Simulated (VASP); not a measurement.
Calculation: PBE GGA with D3 dispersion (Becke-Johnson damping), VASP's PBE PAW potentials (set 64) (plane waves; VASP 6.6.1).

VASP input:

### INCAR
```
ALGO = Normal
EDIFF = 1E-7
ENCUT = 400
GGA = PE
ISIF = 2
ISMEAR = -5
IVDW = 12
LASPH = T
LCHARG = T
LMAXMIX = 4
LORBIT = 11
LREAL = F
LWAVE = F
NEDOS = 601
NELM = 100
PREC = Accurate
SYSTEM = Mg2Sn
```

KPOINTS:
```
Automatic mesh
0
Gamma
9 9 9
0 0 0
```

File POSCAR:
```
Mg2Sn
1
    0.0000000000     3.3514812771     3.3514812771
    3.3514812771     0.0000000000     3.3514812771
    3.3514812771     3.3514812771     0.0000000000
Sn Mg
1 2
Direct
  0.0000000000   0.0000000000   0.0000000000
  0.2500000000   0.2500000000   0.2500000000
  0.7500000000   0.7500000000   0.7500000000
```

POTCAR, in this order: Sn_d Mg (PBE.64 set). Program: vasp_std.

The resulting files:

File OSZICAR:
```
       N       E                     dE             d eps       ncg     rms          rms(c)
DAV:   1     0.837011903853E+02    0.83701E+02   -0.75689E+03   915   0.121E+03
DAV:   2    -0.142113734383E+01   -0.85122E+02   -0.83672E+02   950   0.291E+02
DAV:   3    -0.754223318032E+01   -0.61211E+01   -0.60935E+01  1135   0.797E+01
DAV:   4    -0.769256900177E+01   -0.15034E+00   -0.15030E+00  1091   0.138E+01
DAV:   5    -0.769853024031E+01   -0.59612E-02   -0.59611E-02  1245   0.248E+00    0.330E+00
DAV:   6    -0.746989740084E+01    0.22863E+00   -0.25263E-01  1110   0.225E+00    0.187E+00
DAV:   7    -0.740628251523E+01    0.63615E-01   -0.21634E-01  1090   0.318E+00    0.465E-01
DAV:   8    -0.740756913951E+01   -0.12866E-02   -0.13470E-02  1063   0.158E+00    0.169E-01
DAV:   9    -0.740781568281E+01   -0.24654E-03   -0.75830E-04  1115   0.395E-01    0.261E-02
DAV:  10    -0.740781717133E+01   -0.14885E-05   -0.52683E-05  1060   0.515E-02    0.970E-03
DAV:  11    -0.740782506512E+01   -0.78938E-05   -0.16668E-05  1010   0.326E-02    0.351E-03
DAV:  12    -0.740782599818E+01   -0.93307E-06   -0.87168E-07  1193   0.144E-02    0.102E-03
DAV:  13    -0.740782568328E+01    0.31491E-06   -0.19105E-07   820   0.678E-03    0.300E-04
DAV:  14    -0.740782576852E+01   -0.85247E-07   -0.79688E-09   585   0.921E-04
   1 F= -.83182391E+01 E0= -.83182391E+01  d E =0.000000E+00
```

### OUTCAR
```
------------------------ aborting loop because EDIFF is reached ----------------------------------------
 Edisp (eV)   -0.91041
  FORCE on cell =-STRESS in cart. coord.  units (eV):
  Direction    XX          YY          ZZ          XY          YZ          ZX
  --------------------------------------------------------------------------------------
  Total       0.00341     0.00341     0.00341     0.00000     0.00000    -0.00000
  in kB       0.07262     0.07262     0.07262     0.00000     0.00000    -0.00000
  external pressure =        0.07 kB  Pullay stress =        0.00 kB
  volume of cell :       75.29
      direct lattice vectors                 reciprocal lattice vectors
     0.000000000  3.351481277  3.351481277    -0.149187765  0.149187765  0.149187765
     3.351481277  0.000000000  3.351481277     0.149187765 -0.149187765  0.149187765
     3.351481277  3.351481277  0.000000000     0.149187765  0.149187765 -0.149187765
  FREE ENERGIE OF THE ION-ELECTRON SYSTEM (eV)
  ---------------------------------------------------
  free  energy   TOTEN  =        -8.3182390746 eV

  energy  without entropy=       -8.3182390746  energy(sigma->0) =       -8.31823907

 total charge

# of ion       s       p       d       tot
------------------------------------------
    1        1.130   1.461   9.922  12.513
    2        0.183   0.131   0.020   0.334
    3        0.183   0.131   0.020   0.334
--------------------------------------------------
tot          1.497   1.724   9.961  13.182
```
(Selected blocks of OUTCAR.)

### OUTCAR
```
 val. band max:        4.4720364141   @ k =   0.0000   0.0000   0.0000

 cond. band min:       4.3879088079   @ k =   0.4444   0.4444   0.0000


 Fermi energy:         4.4124507121

 k-point     1 :       0.0000    0.0000    0.0000
  band No.  band energies     occupation
      1     -16.5015      2.00000
      2     -16.5015      2.00000
      3     -16.5015      2.00000
      4     -16.4598      2.00000
      5     -16.4598      2.00000
      6      -4.7587      2.00000
      7       4.4720      1.99273
      8       4.4720      1.75772
      9       4.4720      1.75772
     10       6.0368      0.00000
     11       6.6499      0.00000
     12       6.6499      0.00000
     13       6.6499      0.00000

 k-point     2 :       0.1111    0.0000    0.0000
  band No.  band energies     occupation
      1     -16.5014      2.00000
      2     -16.5010      2.00000
      3     -16.5010      2.00000
      4     -16.4598      2.00000
      5     -16.4598      2.00000
      6      -4.6556      2.00000
      7       3.3753      2.00057
      8       4.3128      1.98928
      9       4.3128      1.98928
     10       6.1300      0.00000
     11       6.8963      0.00000
     12       6.8963      0.00000
     13       7.3191      0.00000

 k-point     3 :       0.2222    0.0000    0.0000
  band No.  band energies     occupation
      1     -16.5012      2.00000
      2     -16.4999      2.00000
      3     -16.4999      2.00000
      4     -16.4597      2.00000
      5     -16.4597      2.00000
      6      -4.3585      2.00000
      7       1.8519      2.00000
      8       4.0153      2.00000
      9       4.0153      2.00000
     10       5.7187      0.00000
     11       7.1607      0.00000
     12       7.1607      0.00000
     13       8.7495      0.00000

 k-point     4 :       0.3333    0.0000    0.0000
  band No.  band energies     occupation
      1     -16.5009      2.00000
      2     -16.4987      2.00000
      3     -16.4987      2.00000
...
```

For a metal the tetrahedron method with Blöchl corrections gives inexact stress and forces. Unless said otherwise, spin-orbit coupling is left out, though it shifts the bands of the heavy elements here.

The structure comes from a measured Mg2Sn entry (Fm-3m) of the Crystallography Open Database, whose conditions weren't checked. It was relaxed first.
